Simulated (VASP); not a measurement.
Output of a VASP run:

**OSZICAR**
```
       N       E                     dE             d eps       ncg     rms          rms(c)
DAV:   1     0.352059417678E+02    0.35206E+02   -0.38927E+03   672   0.641E+02
DAV:   2    -0.124615550745E+02   -0.47667E+02   -0.43451E+02   900   0.115E+02
DAV:   3    -0.150905983234E+02   -0.26290E+01   -0.26010E+01   864   0.297E+01
DAV:   4    -0.151241633777E+02   -0.33565E-01   -0.33550E-01   780   0.407E+00
DAV:   5    -0.151246957747E+02   -0.53240E-03   -0.53234E-03   868   0.567E-01    0.453E+00
DAV:   6    -0.146614493873E+02    0.46325E+00   -0.62765E-01   732   0.371E+00    0.285E+00
DAV:   7    -0.145623405676E+02    0.99109E-01   -0.46670E-01   784   0.332E+00    0.105E+00
DAV:   8    -0.145613520293E+02    0.98854E-03   -0.23570E-02   748   0.942E-01    0.686E-02
DAV:   9    -0.145613353340E+02    0.16695E-04   -0.49149E-04   816   0.164E-01    0.269E-02
DAV:  10    -0.145613889291E+02   -0.53595E-04   -0.91472E-05   732   0.605E-02    0.735E-03
DAV:  11    -0.145613924292E+02   -0.35001E-05   -0.12995E-05   812   0.214E-02    0.662E-03
DAV:  12    -0.145613926560E+02   -0.22679E-06   -0.19666E-06   556   0.862E-03
   1 F= -.14561393E+02 E0= -.14561051E+02  d E =-.682460E-03
```

OUTCAR:
```
------------------------ aborting loop because EDIFF is reached ----------------------------------------
  FORCE on cell =-STRESS in cart. coord.  units (eV):
  Direction    XX          YY          ZZ          XY          YZ          ZX
  --------------------------------------------------------------------------------------
  Total        2.5945851      2.5945846      2.3172755     -0.0000000      0.0000000      0.0000000
  in kB       33.1895650     33.1895592     29.6422607     -0.0000000      0.0000000      0.0000000
  external PRESSURE =      32.0071283 kB  Pullay stress =       0.0000000 kB
  volume of cell :      125.25
      direct lattice vectors                 reciprocal lattice vectors
     4.502560000  0.000000000  0.000000000     0.222095874  0.128227124  0.000000000
    -2.251280000  3.899331000  0.000000000     0.000000000  0.256454248  0.000000000
     0.000000000  0.000000000  7.133905000     0.000000000  0.000000000  0.140175682
 POSITION                                       TOTAL-FORCE (eV/Angst)
 -----------------------------------------------------------------------------------
      0.00000      0.00000      0.00000         0.000000      0.000000      0.000000
     -0.00000      2.59956      2.61543         0.000000     -0.000000      0.037858
      2.25128      1.29978      4.51847         0.000000      0.000000     -0.037858
     -0.00000      2.59956      5.50645         0.000000      0.000000      0.274999
      2.25128      1.29978      1.62746        -0.000000      0.000000     -0.274999
 -----------------------------------------------------------------------------------
    total drift:                               -0.000000     -0.000000      0.000000
  FREE ENERGIE OF THE ION-ELECTRON SYSTEM (eV)
  ---------------------------------------------------
  free  energy   TOTEN  =       -14.5613926560 eV

  energy  without entropy=      -14.5607101956  energy(sigma->0) =      -14.56105143
```
(Selected blocks of OUTCAR.)

### POSCAR
```
Mg3Sb2
1
    4.5025600000     0.0000000000     0.0000000000
   -2.2512800000     3.8993310000     0.0000000000
    0.0000000000     0.0000000000     7.1339050000
Mg Sb
3 2
Direct
  0.0000000000   0.0000000000   0.0000000000
  0.3333330000   0.6666670000   0.3666200000
  0.6666670000   0.3333330000   0.6333800000
  0.3333330000   0.6666670000   0.7718700000
  0.6666670000   0.3333330000   0.2281300000
```

Q: Reconstruct the remaining input files.

A: Several could match; the one computed here: the input of the run itself, PBE GGA, plane waves, VASP's PBE PAW potentials (set 64).

INCAR:
```
EDIFF  =  1E-6
ISIF  =  2
SIGMA  =  0.05
ALGO  =  Normal
LWAVE  =  F
LCHARG  =  F
NELM  =  100   # most electronic steps
LMAXMIX  =  4   # l cut-off of mixed one-centre charges
LASPH  =  T   # aspherical one-centre terms
ENCUT  =  300
SYSTEM  =  Mg3Sb2
GGA  =  PE   # PBE
LREAL  =  F   # projection in real space or not
PREC  =  Accurate
ISMEAR  =  -1   # Fermi-Dirac
```

### KPOINTS
```
Automatic mesh
0
Gamma
7 7 4
0 0 0
```

POTCAR, in this order: Mg Sb (PBE.64 set). Program: vasp_std.

The structure comes from a computed database's Mg3Sb2 entry; how it stands against other phases isn't given here. The cell was not relaxed at this level.
